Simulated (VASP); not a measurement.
Consider the following.

```xyz
80
Lattice="9.1758 -4.8066 0.0004 9.1758 4.8066 0.0004 6.6576 0.0000 7.9357" Properties=species:S:1:pos:R:3 pbc="T T T"
Al    10.6294     0.0186     3.3975
Al     4.4016     0.0000     1.3968
Al     1.8507     0.0000     0.5873
Al     8.1030     0.0000     2.5714
Al    13.9828     0.0000     7.3488
Al     7.7305     0.0000     5.3647
Al     5.1795     0.0000     4.5552
Al    11.4531     0.0159     6.5505
Al    15.2419     2.4033     3.3812
Al     8.9896     2.4033     1.3970
Al     6.4386     2.4033     0.5875
Al    12.6909     2.4033     2.5716
Al    18.5707     2.4033     7.3490
Al    12.2925     2.4061     5.3985
Al     9.7919     2.3597     4.5667
Al    16.0198     2.4033     6.5395
Al    15.2419    -2.4033     3.3812
Al     8.9896    -2.4033     1.3970
Al     6.4386    -2.4033     0.5875
Al    12.6909    -2.4033     2.5716
Al    18.5707    -2.4033     7.3490
Al    12.3184    -2.4033     5.3649
Al     9.7674    -2.4033     4.5554
Al    16.0198    -2.4033     6.5395
Al    19.8298     0.0000     3.3814
Al    13.5775     0.0000     1.3972
Al    11.0265     0.0000     0.5877
Al    17.2789     0.0000     2.5718
Al    23.1586     0.0000     7.3492
Al    16.9063     0.0000     5.3651
Al    14.3554     0.0000     4.5556
Al    20.6077     0.0000     6.5397
O      4.7906    -0.9325     2.9760
O      5.1759     1.6679     1.7619
O      7.7141     0.9325     0.9923
O      6.8403     0.7354     3.7458
O      7.3288    -1.6679     2.2064
O      5.6644    -0.7354     0.2224
O      8.1194    -0.9325     6.9438
O      8.5447     1.6727     5.7556
O     10.1545     0.7401     7.6689
O     10.6382    -1.6687     6.1627
O      8.9915    -0.7712     4.1649
O      9.3427     1.5074     3.0158
O      9.7638     4.0712     1.7621
O     12.3020     3.3358     0.9925
O     11.3910     3.1450     3.7923
O     11.9170     0.6866     2.1832
O     10.2523     1.6679     0.2227
O     12.6916     1.4940     6.9761
O     13.0926     4.0712     5.7299
O     15.6308     3.3358     4.9603
O     14.7570     3.1387     7.7139
O     15.2456     0.7354     6.1744
O     13.5585     1.6578     4.1520
O      9.3785    -3.3358     2.9762
O      9.7638    -0.7354     1.7621
O     12.3020    -1.4708     0.9925
O     11.4781    -1.6444     3.7475
O     11.9167    -4.0712     2.2066
O     10.2523    -3.1387     0.2227
O     12.7073    -3.3358     6.9440
O     13.0725    -0.7141     5.7646
O     15.6308    -1.4708     4.9603
O     14.7570    -1.6679     7.7139
O     15.2456    -4.0712     6.1744
O     13.5811    -3.1387     4.1905
O     13.9664    -0.9325     2.9764
O     14.3517     1.6679     1.7623
O     16.8899     0.9325     0.9927
O     16.0161     0.7354     3.7462
O     16.5047    -1.6679     2.2068
O     14.8402    -0.7354     0.2229
O     17.2952    -0.9325     6.9443
O     17.6805     1.6679     5.7302
O     20.2188     0.9325     4.9605
O     19.3449     0.7354     7.7141
O     19.8335    -1.6679     6.1746
O     18.1691    -0.7354     4.1907
N     11.0553     0.9029     4.9975
```
Cell charge -2.

Computed with PBE GGA, VASP's PBE PAW potentials (set 64) (plane waves; VASP). Settings: PREC = Normal, LREAL = Auto, ISYM = 0, NELECT = 385.0, EDIFF = 1E-5, 400 eV cut-off, 1×1×1 Γ-centred mesh, Gaussian smearing of 0.050 eV, potentials Al O N. Starting moments (MAGMOM): 80*0.0125. The cell's moment is fixed (NUPDOWN = 1).

At this cut-off the stress carries a Pulay error, which pulls relaxed volumes low. The cell is charged, with a uniform compensating background. The supercell is sampled at Γ alone, which is coarse: total energies, pressure and levels can be off, energies of defects by several tenths of an eV.

The ions are relaxed. Which structure does the run end with?

```xyz
80
Lattice="9.1758 -4.8066 0.0004 9.1758 4.8066 0.0004 6.6576 0.0000 7.9357" Properties=species:S:1:pos:R:3 pbc="T T T"
Al    10.6941     0.0231     3.4305
Al     4.4058    -0.0011     1.3900
Al     1.8496     0.0044     0.5910
Al     8.1195     0.0035     2.5757
Al    13.9650     0.0048     7.3479
Al     7.7368     0.0044     5.3647
Al     5.1664    -0.0111     4.5590
Al    11.3897     0.0221     6.4965
Al    15.2467     2.4027     3.3812
Al     8.9897     2.4031     1.3930
Al     6.4369     2.4039     0.5952
Al    12.6820     2.4065     2.5832
Al    18.5764     2.3991     7.3530
Al    12.2853     2.3476     5.3650
Al     9.7982     2.3478     4.5599
Al    16.0170     2.3996     6.5359
Al    15.2437    -2.4075     3.3883
Al     8.9909    -2.4003     1.4032
Al     6.4349    -2.3999     0.5842
Al    12.6843    -2.4063     2.5708
Al    18.5773    -2.3996     7.3419
Al    12.3195    -2.3977     5.3686
Al     9.7652    -2.3985     4.5546
Al    16.0136    -2.4037     6.5429
Al    19.8289    -0.0019     3.3893
Al    13.5766     0.0054     1.3967
Al    11.0193    -0.0019     0.5989
Al    17.2799    -0.0055     2.5733
Al    23.1563    -0.0052     7.3514
Al    16.9171    -0.0107     5.3646
Al    14.3468     0.0043     4.5585
Al    20.6072    -0.0018     6.5350
O      4.7994    -0.9232     2.9691
O      5.1752     1.6674     1.7669
O      7.7133     0.9237     0.9943
O      6.8383     0.7351     3.7462
O      7.3279    -1.6657     2.2077
O      5.6570    -0.7420     0.2223
O      8.1231    -0.9283     6.9435
O      8.4680     1.6811     5.7432
O     10.1611     0.7401     7.7401
O     10.6570    -1.6891     6.1838
O      8.9647    -0.7564     4.1855
O      9.3484     1.4812     2.9454
O      9.7565     4.0739     1.7513
O     12.2994     3.3310     0.9940
O     11.4428     3.1863     3.7154
O     11.9225     0.7397     2.1845
O     10.2516     1.6668     0.2210
O     12.7372     1.4822     6.9789
O     13.0870     4.0533     5.7308
O     15.6293     3.3333     4.9644
O     14.7678     3.1444     7.7169
O     15.2465     0.7360     6.1770
O     13.6154     1.6809     4.1804
O      9.3747    -3.3371     2.9796
O      9.7686    -0.7425     1.7661
O     12.3020    -1.4755     0.9946
O     11.4275    -1.6884     3.7400
O     11.9113    -4.0667     2.2141
O     10.2456    -3.1392     0.2348
O     12.7101    -3.3370     6.9433
O     13.1195    -0.7559     5.7384
O     15.6309    -1.4728     4.9597
O     14.7556    -1.6654     7.7159
O     15.2353    -4.0724     6.1812
O     13.5811    -3.1445     4.1971
O     13.9609    -0.9280     2.9796
O     14.3563     1.6680     1.7535
O     16.8892     0.9295     0.9943
O     16.0243     0.7345     3.7424
O     16.4930    -1.6626     2.2080
O     14.8461    -0.7321     0.2378
O     17.2838    -0.9230     6.9550
O     17.6801     1.6615     5.7271
O     20.2184     0.9303     4.9619
O     19.3496     0.7400     7.7102
O     19.8162    -1.6198     6.2098
O     18.1730    -0.7525     4.1936
N     11.0416     0.9589     4.9631
```
Cell charge -2. The cell ends with 1.00 μB, on the first 30 sites 0.01 0.01 0.01 0.01 0.01 0.01 0.01 0.01 0.01 0.01 0.01 0.01 0.01 0.01 0.01 0.01 0.01 0.01 0.01 0.01 0.01 0.01 0.01 0.01 0.01 0.01 0.01 0.01 0.01 0.01 μB.

How much energy does the relaxation gain?

The energy (σ→0) changes by -10.3 meV/atom, in 14 ionic steps.

```
step  E(σ→0) (eV)  max force (eV/Å)  pressure (GPa)  volume (Å³)
----  -----------  ----------------  --------------  -----------
1       -577.1722             2.204            2.57       699.98
2       -577.4443             2.330            2.91       699.98
3       -577.8397             0.670            2.61       699.98
4       -577.9597             0.277            2.54       699.98
5       -577.9597             0.273            2.55       699.98
6       -577.9818             0.143            2.54       699.98
7       -577.9819             0.149            2.54       699.98
8       -577.9886             0.064            2.54       699.98
9       -577.9886             0.073            2.54       699.98
10      -577.9908             0.046            2.54       699.98
11      -577.9909             0.065            2.55       699.98
12      -577.9919             0.036            2.55       699.98
13      -577.9919             0.043            2.55       699.98
14      -577.9923             0.016            2.54       699.98
```

The cell is a supercell with a defect, built from Al2O3 (corundum): N_O, charge -2. The atoms around the N start slightly displaced from their lattice sites, so part of the energy gain comes from undoing this. N_O is already closed-shell at charge -1. The second extra electron sits at the bottom of the conduction band, spread over the whole cell, as the small, even site moments show. So this is not a localised charge state of the defect.
